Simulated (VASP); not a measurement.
Set up this calculation in VASP 6.6.1, as the native input.

| Quantity | Value |
| --- | --- |
| Task | single point |
| Functional | PBE |
| Potentials or basis | VASP PAW PBE potentials, release 64 (Na_pv, Bi_d, Au) |
| Cutoff | 520 eV |
| k mesh | 4 × 4 × 4 |
| Occupations | gaussian, width 0.1 eV |
| Spin | no spin polarisation |
| Dipole correction | no |
| Further INCAR settings | ALGO = Normal; EDIFF = 1e-06; NBANDS = 32 |

The structure of Na3BiAu lies in POSCAR:

```
Na3BiAu
1.0
    4.7752153300      0.0000000000      0.0000000000
    0.0000000000      4.7752153300      0.0000000000
    0.0000000000      0.0000000000      4.7752153300
Na Bi Au
3 1 1
Direct
    0.5000000000      0.5000000000      0.0000000000
    0.0000000000      0.5000000000      0.5000000000
    0.5000000000      0.0000000000      0.5000000000
    0.0000000000      0.0000000000      0.0000000000
    0.5000000000      0.5000000000      0.5000000000
```

The cell was built by a generator and needn't be a form met in nature.

The cell isn't the ideal one: species swapped into the Tm3InN type (Pm-3m, No. 221).

One way to write it, as run:

INCAR

```
SYSTEM = Na3BiAu
PREC = Accurate
ENCUT = 520
EDIFF = 1E-6
ISMEAR = 0
SIGMA = 0.1
LREAL = .False.
LASPH = .True.
NELM = 100
ALGO = Normal
ISIF = 2
LWAVE = .False.
LCHARG = .False.
GGA = PE
NBANDS = 32
```

KPOINTS

```
regular mesh
0
Gamma
  4 4 4
  0 0 0
```

Potentials or basis: VASP PAW PBE potentials, release 64 (Na_pv, Bi_d, Au).

Launch:

```sh
$ cat potpaw_PBE.64/Na_pv/POTCAR potpaw_PBE.64/Bi_d/POTCAR potpaw_PBE.64/Au/POTCAR > POTCAR
$ mpirun -np 1 vasp_std > vasp.out
```

Results of the run:

```yaml
Pressure: 17.9 GPa
Band_gap_on_the_k_mesh: none (metal or under the smearing width)
```

Caveat: so large a pressure means that the cell lies far from this level's equilibrium, or that cutoff or potentials fall short; spin-orbit coupling is left out, which moves the levels of the heavy elements.

It took 24 s on 1 thread of AMD EPYC 7R13 Processor (Zen 3), on a shared host, peak memory 0.19 GiB.
